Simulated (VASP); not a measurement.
Output of a VASP run:

File OUTCAR:
```
 ion  position               nearest neighbor table
   1  0.018  0.884  0.650-  13 1.76  14 1.79  16 1.86   3 2.82   5 2.89   2 2.92   2 2.92   4 2.95
                             3 3.12   4 3.12
   2  0.518  0.616  0.650-  14 1.76  13 1.79  15 1.86   4 2.82   6 2.89   1 2.92   1 2.92   3 2.95
                             4 3.12   3 3.12
   3  0.997  0.416  0.597-  14 1.86  16 1.88  15 1.90  18 1.92   1 2.82   2 2.95   4 3.10   4 3.10
                             5 3.12   6 3.12   5 3.12   1 3.12   2 3.12   7 3.13   6 3.15
   4  0.497  0.084  0.597-  13 1.86  15 1.88  16 1.90  17 1.92   2 2.82   1 2.95   3 3.10   3 3.10
                             6 3.12   5 3.12   6 3.12   2 3.12   1 3.12   8 3.13   5 3.15
   5  0.001  0.916  0.532-  20 1.89  18 1.90  17 1.91  16 1.93   1 2.89   7 3.08   7 3.08   6 3.10
                             6 3.10   8 3.10   8 3.10   3 3.12   4 3.12   3 3.12   9 3.13   4 3.15
   6  0.501  0.584  0.532-  19 1.89  17 1.90  18 1.91  15 1.93   2 2.89   8 3.08   8 3.08   5 3.10
                             5 3.10   7 3.10   7 3.10   4 3.12   3 3.12   4 3.12  10 3.13   3 3.15
   7  0.001  0.416  0.468-  18 1.89  20 1.90  19 1.91  22 1.93  11 2.89   5 3.08   5 3.08   8 3.10
                             8 3.10   6 3.10   6 3.10   9 3.12  10 3.12   9 3.12   3 3.13  10 3.15
   8  0.501  0.084  0.468-  17 1.89  19 1.90  20 1.91  21 1.93  12 2.89   6 3.08   6 3.08   7 3.10
                             7 3.10   5 3.10   5 3.10  10 3.12   9 3.12  10 3.12   4 3.13   9 3.15
   9  0.997  0.916  0.403-  24 1.86  22 1.88  21 1.90  20 1.92  11 2.82  12 2.95  10 3.10  10 3.10
                             7 3.12   8 3.12   7 3.12  11 3.12  12 3.12   5 3.13   8 3.15
  10  0.497  0.584  0.403-  23 1.86  21 1.88  22 1.90  19 1.92  12 2.82  11 2.95   9 3.10   9 3.10
                             8 3.12   7 3.12   8 3.12  12 3.12  11 3.12   6 3.13   7 3.15
  11  0.018  0.384  0.350-  23 1.76  24 1.79  22 1.86   9 2.82   7 2.89  12 2.92  12 2.92  10 2.95
                             9 3.12  10 3.12
  12  0.518  0.116  0.350-  24 1.76  23 1.79  21 1.86  10 2.82   8 2.89  11 2.92  11 2.92   9 2.95
                            10 3.12   9 3.12
  13  0.361  0.913  0.657-   1 1.76   2 1.79   4 1.86
  14  0.861  0.587  0.657-   2 1.76   1 1.79   3 1.86
  15  0.371  0.414  0.596-   2 1.86   4 1.88   3 1.90   6 1.93
  16  0.871  0.086  0.596-   1 1.86   3 1.88   4 1.90   5 1.93
  17  0.376  0.918  0.532-   8 1.89   6 1.90   5 1.91   4 1.92
  18  0.876  0.582  0.532-   7 1.89   5 1.90   6 1.91   3 1.92
  19  0.376  0.418  0.468-   6 1.89   8 1.90   7 1.91  10 1.92
  20  0.876  0.082  0.468-   5 1.89   7 1.90   8 1.91   9 1.92
  21  0.371  0.914  0.404-  12 1.86  10 1.88   9 1.90   8 1.93
  22  0.871  0.586  0.404-  11 1.86   9 1.88  10 1.90   7 1.93
  23  0.361  0.413  0.343-  11 1.76  12 1.79  10 1.86
  24  0.861  0.087  0.343-  12 1.76  11 1.79   9 1.86
  LATTYP: Found a simple orthorhombic cell.
 ALAT       =     5.0757650900
 B/A-ratio  =     1.0548017992
 C/A-ratio  =     4.7928316358
 Subroutine PRICEL returns:
 Original cell was already a primitive cell.
 Subroutine GETGRP returns: Found  4 space group operations
The static configuration has the point symmetry C_1 .
 The point group associated with its full space group is C_2v.
The dynamic configuration has the point symmetry C_1 .
 Subroutine INISYM returns: Found  4 space group operations
 Subroutine IBZKPT returns following result:
 Found      9 irreducible k-points:

 Following reciprocal coordinates:
            Coordinates               Weight
  0.000000  0.000000  0.000000      1.000000
  0.250000  0.000000  0.000000      2.000000
  0.500000  0.000000  0.000000      1.000000
  0.000000  0.250000  0.000000      2.000000
  0.250000  0.250000  0.000000      4.000000
  0.500000  0.250000  0.000000      2.000000
  0.000000  0.500000  0.000000      1.000000
  0.250000  0.500000  0.000000      2.000000
  0.500000  0.500000  0.000000      1.000000
   k-points           NKPTS =      9   k-points in BZ     NKDIM =      9   number of bands    NBANDS=     61
   number of dos      NEDOS =    301   number of ions     NIONS =     24
   total plane-waves  NPLWV =  98784
   dimension x,y,z NGX =    28 NGY =   28 NGZ =  126
   dimension x,y,z NGXF=    56 NGYF=   56 NGZF=  252
   ions per type =              12  12
   PREC   = normal    normal or accurate (medium, high low for compatibility)
   ISTART =      1    job   : 0-new  1-cont  2-samecut
   ICHARG =      0    charge: 1-file 2-atom 10-const
   ISPIN  =      1    spin polarized calculation?
   LNONCOLLINEAR =      F non collinear calculations
   LSORBIT =      F    spin-orbit coupling
   INIWAV =      1    electr: 0-lowe 1-rand  2-diag
   ENCUT  =  450.0 eV  33.07 Ry    5.75 a.u.   8.78  9.26 42.08*2*pi/ulx,y,z
   NELM   =    100;   NELMIN=  4; NELMDL=  0     # of ELM steps
   EDIFF  = 0.1E-05   stopping-criterion for ELM
   LREAL  =      T    real-space projection
   NLSPLINE    = F    spline interpolate recip. space projectors
...
```

**OSZICAR**
```
       N       E                     dE             d eps       ncg     rms          rms(c)
DAV:   1    -0.171936902245E+03   -0.17194E+03   -0.79896E-06  1248   0.100E-02    0.241E-03
DAV:   2    -0.171936901789E+03    0.45628E-06   -0.18876E-06   876   0.535E-03    0.132E-03
DAV:   3    -0.171936901647E+03    0.14188E-06   -0.55962E-07   706   0.284E-03    0.713E-04
DAV:   4    -0.171936901660E+03   -0.13451E-07   -0.13547E-07   680   0.146E-03
   1 F= -.17193690E+03 E0= -.17193690E+03  d E =-.253841E-15
```

**OUTCAR**
```
------------------------ aborting loop because EDIFF is reached ----------------------------------------
  FORCE on cell =-STRESS in cart. coord.  units (eV):
  Direction    XX          YY          ZZ          XY          YZ          ZX
  --------------------------------------------------------------------------------------
  Total        4.3616772      5.8730079     -0.5085265      0.0000000      0.0000000      0.0000000
  in kB       10.5705242     14.2332340     -1.2324138      0.0000000      0.0000000      0.0000000
  external PRESSURE =       7.8571148 kB  Pullay stress =       0.0000000 kB
  volume of cell :      661.10
      direct lattice vectors                 reciprocal lattice vectors
     5.075765090  0.000000000  0.000000000     0.197014634  0.000000000  0.000000000
     0.000000000  5.353926149  0.000000000     0.000000000  0.186778818  0.000000000
     0.000000000  0.000000000 24.327287499     0.000000000  0.000000000  0.041106104
 POSITION                                       TOTAL-FORCE (eV/Angst)
 -----------------------------------------------------------------------------------
      0.09164      4.73320     15.80992        -0.005687      0.008743     -0.006604
      2.62952      3.29769     15.80992        -0.005687     -0.008743     -0.006604
      5.06288      2.22706     14.53064        -0.005995     -0.002533      0.003891
      2.52499      0.44990     14.53064        -0.005995      0.002533      0.003891
      0.00339      4.90153     12.93019         0.006800      0.022474     -0.009575
      2.54127      3.12936     12.93019         0.006800     -0.022474     -0.009575
      0.00339      2.22457     11.39709         0.006800      0.022474      0.009575
      2.54127      0.45240     11.39709         0.006800     -0.022474      0.009575
      5.06288      4.90402      9.79665        -0.005995     -0.002533     -0.003891
      2.52499      3.12687      9.79665        -0.005995      0.002533     -0.003891
      0.09164      2.05624      8.51737        -0.005687      0.008743      0.006604
      2.62952      0.62072      8.51737        -0.005687     -0.008743      0.006604
      1.83233      4.88989     15.99244         0.004233     -0.013509     -0.000844
      4.37021      3.14100     15.99244         0.004233      0.013509     -0.000844
      1.88488      2.21401     14.50050        -0.003982     -0.004346     -0.006150
      4.42276      0.46295     14.50050        -0.003982      0.004346     -0.006150
      1.91089      4.91690     12.93781         0.004632     -0.011381     -0.002614
      4.44877      3.11399     12.93781         0.004632      0.011381     -0.002614
      1.91089      2.23994     11.38947         0.004632     -0.011381      0.002614
      4.44877      0.43702     11.38947         0.004632      0.011381      0.002614
      1.88488      4.89098      9.82679        -0.003982     -0.004346      0.006150
      4.42276      3.13991      9.82679        -0.003982      0.004346      0.006150
      1.83233      2.21293      8.33485         0.004233     -0.013509      0.000844
      4.37021      0.46404      8.33485         0.004233      0.013509      0.000844
 -----------------------------------------------------------------------------------
    total drift:                               -0.057425      0.000000      0.000001
  FREE ENERGIE OF THE ION-ELECTRON SYSTEM (eV)
  ---------------------------------------------------
  free  energy   TOTEN  =      -171.9369016601 eV

  energy  without entropy=     -171.9369016601  energy(sigma->0) =     -171.93690166

 total charge

# of ion       s       p       d       tot
------------------------------------------
    1        0.751   0.960   0.000   1.712
    2        0.751   0.960   0.000   1.712
    3        0.707   0.953   0.000   1.660
    4        0.707   0.953   0.000   1.660
    5        0.709   0.947   0.000   1.656
    6        0.709   0.947   0.000   1.656
    7        0.709   0.947   0.000   1.656
    8        0.709   0.947   0.000   1.656
    9        0.707   0.953   0.000   1.660
   10        0.707   0.953   0.000   1.660
   11        0.751   0.960   0.000   1.712
   12        0.751   0.960   0.000   1.712
   13        0.862   1.655   0.000   2.517
   14        0.862   1.655   0.000   2.517
   15        0.846   1.690   0.000   2.536
   16        0.846   1.690   0.000   2.536
   17        0.840   1.684   0.000   2.523
   18        0.840   1.684   0.000   2.523
   19        0.840   1.684   0.000   2.523
   20        0.840   1.684   0.000   2.523
...
```
(Selected blocks of OUTCAR.)

### POSCAR
```
SiC(110) slab
1
    5.0757650900     0.0000000000     0.0000000000
    0.0000000000     5.3539261493     0.0000000000
    0.0000000000     0.0000000000    24.3272874994
Si C
12 12
Direct
  0.0180543592   0.8840622564   0.6498842018
  0.5180543592   0.6159377436   0.6498842018
  0.9974608068   0.4159672910   0.5972980870
  0.4974608068   0.0840327090   0.5972980870
  0.0006672022   0.9155019972   0.5315098337
  0.5006672022   0.5844980028   0.5315098337
  0.0006672022   0.4155019972   0.4684901663
  0.5006672022   0.0844980028   0.4684901663
  0.9974608068   0.9159672910   0.4027019130
  0.4974608068   0.5840327090   0.4027019130
  0.0180543592   0.3840622564   0.3501157982
  0.5180543592   0.1159377436   0.3501157982
  0.3609958347   0.9133278047   0.6573869648
  0.8609958347   0.5866721953   0.6573869648
  0.3713490474   0.4135306366   0.5960588903
  0.8713490474   0.0864693634   0.5960588903
  0.3764727497   0.9183732425   0.5318231628
  0.8764727497   0.5816267575   0.5318231628
  0.3764727497   0.4183732425   0.4681768372
  0.8764727497   0.0816267575   0.4681768372
  0.3713490474   0.9135306366   0.4039411097
  0.8713490474   0.5864693634   0.4039411097
  0.3609958347   0.4133278047   0.3426130352
  0.8609958347   0.0866721953   0.3426130352
```

### Question
Reconstruct the remaining input files.

### Answer
This is not unique; one that fits is the input of the run itself, PBE GGA, plane waves, VASP's PBE PAW potentials (set 64).

### INCAR
```
LDIPOL  =  .True.
ISMEAR  =  0   # Gaussian
DIPOL  =  0.5 0.5 0.5
EDIFF  =  1E-6   # SCF stop (eV)
LCHARG  =  .False.
NELMIN  =  4
NELM  =  100   # most electronic steps
LREAL  =  Auto   # projection in real space or not
LORBIT  =  11   # lm-projected
SYSTEM  =  SiC(110) slab
LASPH  =  .True.   # aspherical one-centre terms
LVHAR  =  .True.
ENCUT  =  450   # plane-wave cut-off (eV)
SIGMA  =  0.05   # width (eV)
GGA  =  PE
LWAVE  =  .False.
PREC  =  Normal
IDIPOL  =  3
ALGO  =  Normal   # blocked Davidson
```

File KPOINTS:
```
Regular mesh
0
G
  4 4 1
0 0 0
```

POTCAR, in this order: Si C (PBE.64 set). Program: vasp_std. Read from the step before: WAVECAR.

At this cut-off the stress carries a Pulay error, which pulls relaxed volumes low.

The cell is a thin slab with vacuum, built from SiC (wurtzite, the rare 2H polytype): (110) face.
